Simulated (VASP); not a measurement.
Computed with PBEsol GGA, VASP's PBE PAW potentials (set 64) (plane waves; VASP).

VASP input:

KPOINTS:
```
Automatic mesh
0
Gamma
10 10 5
0 0 0
```

**POSCAR**
```
VS
1
    3.1258237866     0.0000000000    -0.0000000000
   -1.5629118933     2.7070426643    -0.0000000000
    0.0000000000    -0.0000000000     6.0481691827
V S
2 2
Direct
  0.0000000000   0.0000000000   0.0000000000
  0.0000000000   0.0000000000   0.5000000000
  0.3333330000   0.6666670000   0.2500000000
  0.6666670000   0.3333330000   0.7500000000
```

INCAR:
```
SYSTEM = VS
PREC = Accurate
ENCUT = 400
EDIFF = 1E-6
NELM = 100
ALGO = Normal
LREAL = .FALSE.
LASPH = .TRUE.
ISMEAR = 1
SIGMA = 0.1
GGA = PS
LMAXMIX = 4
ISPIN = 2
MAGMOM = 2.0 2.0 0.0 0.0
LORBIT = 10
LWAVE = .FALSE.
LCHARG = .FALSE.
IBRION = 2
ISIF = 3
NSW = 60
EDIFFG = -0.02
```

POTCAR, in this order: V_sv S (PBE.64 set). Program: vasp_std.

Output of the run:

### OSZICAR
```
       N       E                     dE             d eps       ncg     rms          rms(c)
DAV:   1     0.374335583646E+03    0.37434E+03   -0.18074E+04  4376   0.135E+03
DAV:   2    -0.959925041484E+01   -0.38393E+03   -0.37641E+03  4374   0.444E+02
DAV:   3    -0.342419773503E+02   -0.24643E+02   -0.24176E+02  5468   0.108E+02
DAV:   4    -0.348007426694E+02   -0.55877E+00   -0.55652E+00  5110   0.157E+01
DAV:   5    -0.348087523759E+02   -0.80097E-02   -0.80030E-02  5407   0.198E+00    0.361E+01
DAV:   6    -0.324916325321E+02    0.23171E+01   -0.36551E+01  5210   0.479E+01    0.107E+01
DAV:   7    -0.322726848092E+02    0.21895E+00   -0.87046E+00  5033   0.248E+01    0.107E+01
DAV:   8    -0.321524601697E+02    0.12022E+00   -0.81485E-01  4865   0.705E+00    0.226E+00
DAV:   9    -0.321586475899E+02   -0.61874E-02   -0.51441E-02  5622   0.147E+00    0.593E-01
DAV:  10    -0.321591149508E+02   -0.46736E-03   -0.84591E-03  5131   0.774E-01    0.453E-01
DAV:  11    -0.321590495088E+02    0.65442E-04   -0.54870E-04  5679   0.152E-01    0.166E-01
DAV:  12    -0.321590412903E+02    0.82186E-05   -0.43454E-04  5122   0.155E-01    0.268E-02
DAV:  13    -0.321590436249E+02   -0.23347E-05   -0.17864E-05  4889   0.348E-02    0.100E-02
DAV:  14    -0.321590428493E+02    0.77560E-06   -0.19820E-06  3561   0.862E-03
   1 F= -.32159043E+02 E0= -.32157993E+02  d E =-.321590E+02  mag=    -0.0006
       N       E                     dE             d eps       ncg     rms          rms(c)
DAV:   1    -0.322042760285E+02   -0.45232E-01   -0.10233E+00  4330   0.111E+01    0.250E+00
DAV:   2    -0.321694989838E+02    0.34777E-01   -0.38178E-01  4645   0.559E+00    0.782E-01
DAV:   3    -0.321598434186E+02    0.96556E-02   -0.46845E-02  4616   0.179E+00    0.303E-01
DAV:   4    -0.321587351727E+02    0.11082E-02   -0.66997E-03  4413   0.576E-01    0.180E-01
DAV:   5    -0.321587099205E+02    0.25252E-04   -0.18056E-04  5084   0.867E-02    0.125E-01
DAV:   6    -0.321586854068E+02    0.24514E-04   -0.60080E-05  4573   0.612E-02    0.413E-02
DAV:   7    -0.321586796739E+02    0.57329E-05   -0.11503E-05  4186   0.217E-02    0.653E-03
DAV:   8    -0.321586796131E+02    0.60768E-07   -0.29123E-07  2318   0.472E-03
   2 F= -.32158680E+02 E0= -.32157639E+02  d E =0.363236E-03  mag=    -0.0000
       N       E                     dE             d eps       ncg     rms          rms(c)
DAV:   1    -0.321744856257E+02   -0.15806E-01   -0.33477E-01  4316   0.635E+00    0.142E+00
DAV:   2    -0.321633438018E+02    0.11142E-01   -0.13006E-01  4634   0.325E+00    0.452E-01
DAV:   3    -0.321599347885E+02    0.34090E-02   -0.15947E-02  4595   0.104E+00    0.171E-01
DAV:   4    -0.321595877391E+02    0.34705E-03   -0.22266E-03  4288   0.311E-01    0.100E-01
DAV:   5    -0.321595691576E+02    0.18581E-04   -0.68221E-05  5211   0.534E-02    0.744E-02
DAV:   6    -0.321595555956E+02    0.13562E-04   -0.32475E-05  4700   0.373E-02    0.330E-02
DAV:   7    -0.321595533629E+02    0.22327E-05   -0.94338E-06  3738   0.170E-02    0.528E-03
DAV:   8    -0.321595533923E+02   -0.29420E-07   -0.25914E-07  2241   0.427E-03
   3 F= -.32159553E+02 E0= -.32158507E+02  d E =-.510543E-03  mag=    -0.0000
```

File OUTCAR:
```
------------------------ aborting loop because EDIFF is reached ----------------------------------------
  FORCE on cell =-STRESS in cart. coord.  units (eV):
  Direction    XX          YY          ZZ          XY          YZ          ZX
  --------------------------------------------------------------------------------------
  Total       -0.0209842     -0.0209842      0.0387354      0.0000000      0.0000000      0.0000000
  in kB       -0.6596164     -0.6596163      1.2176065      0.0000000      0.0000000      0.0000000
  external PRESSURE =      -0.0338754 kB  Pullay stress =       0.0000000 kB
  volume of cell :       50.97
      direct lattice vectors                 reciprocal lattice vectors
     3.121551660 -0.000000000  0.000000000     0.320353500  0.184956189  0.000000000
    -1.560775830  2.703342895  0.000000000     0.000000000  0.369912378  0.000000000
     0.000000000  0.000000000  6.040048204    -0.000000000 -0.000000000  0.165561593
  FREE ENERGIE OF THE ION-ELECTRON SYSTEM (eV)
  ---------------------------------------------------
  free  energy   TOTEN  =       -32.1595533923 eV

  energy  without entropy=      -32.1564138315  energy(sigma->0) =      -32.15850687

 total charge

# of ion       s       p       d       tot
------------------------------------------
    1        2.218   6.222   3.277  11.717
    2        2.218   6.222   3.277  11.717
    3        1.308   2.425   0.000   3.733
    4        1.308   2.425   0.000   3.733
--------------------------------------------------
tot          7.052  17.295   6.553  30.900

 magnetization (x)

# of ion       s       p       d       tot
------------------------------------------
    1       -0.000  -0.000  -0.000  -0.000
    2       -0.000  -0.000  -0.000  -0.000
    3        0.000   0.000   0.000   0.000
    4        0.000   0.000   0.000   0.000
--------------------------------------------------
tot         -0.000  -0.000  -0.000  -0.000

 reached required accuracy - stopping structural energy minimisation
```
(Selected blocks of OUTCAR.)

### CONTCAR
```
VS
   1.00000000000000
     3.1215516604564173   -0.0000000000000000    0.0000000000000000
    -1.5607758302282086    2.7033428951163705    0.0000000000000000
     0.0000000000000000    0.0000000000000000    6.0400482035066192
  V               S
     2     2
Direct
     0.0000000000000000    1.0000000000000000    0.0000000000000000
     0.0000000000000000    1.0000000000000000    0.5000000000000000
     0.3333330000000032    0.6666669999999968    0.2500000000000000
     0.6666669999999968    0.3333330000000032    0.7500000000000000
```

OUTCAR:
```
 val. band max:       11.5076764297   @ k =   0.4000   0.2000   0.2000

 cond. band min:      11.5218446075   @ k =   0.3000   0.2000   0.4000


 Fermi energy:        11.5143742478

 spin component 1

 k-point     1 :       0.0000    0.0000    0.0000
  band No.  band energies     occupation
      1     -52.8720      1.00000
      2     -52.8555      1.00000
      3     -27.0883      1.00000
      4     -26.8776      1.00000
      5     -26.7776      1.00000
      6     -26.7776      1.00000
      7     -26.7596      1.00000
      8     -26.7596      1.00000
      9      -5.3850      1.00000
     10      -3.6761      1.00000
     11       2.5902      1.00000
     12       7.0727      1.00000
     13       7.0727      1.00000
     14       8.1378      1.00000
     15       8.3825      1.00000
     16      10.0817      1.00000
     17      10.0817      1.00000
     18      10.3201      1.00000
     19      10.3201      1.00000
     20      10.5572      1.00000
     21      10.5572      1.00000
     22      12.0466     -0.00000
     23      12.0466     -0.00000
     24      12.6672     -0.00000
     25      15.3878      0.00000

 k-point     2 :       0.1000    0.0000    0.0000
  band No.  band energies     occupation
      1     -52.8701      1.00000
      2     -52.8533      1.00000
      3     -27.0832      1.00000
      4     -26.8753      1.00000
      5     -26.7970      1.00000
      6     -26.7818      1.00000
      7     -26.7766      1.00000
      8     -26.7635      1.00000
      9      -5.2182      1.00000
     10      -3.6146      1.00000
     11       2.7898      1.00000
     12       6.7551      1.00000
     13       7.0628      1.00000
     14       7.6746      1.00000
     15       8.1902      1.00000
     16       9.1084      1.00000
     17       9.3329      1.00000
     18      10.4598      1.00000
     19      10.6869      1.00000
     20      11.0802      1.00000
     21      11.3504      1.02125
...
```

The moments were started parallel, and other spin orders were not tried in this run.

The structure was generated: VS was put into the NiAs type type (P6_3/mmc), which need not be its known phase. This run relaxes it. Symmetry was kept, so distortions that lower it aren't found. The start is the result of an earlier pass.
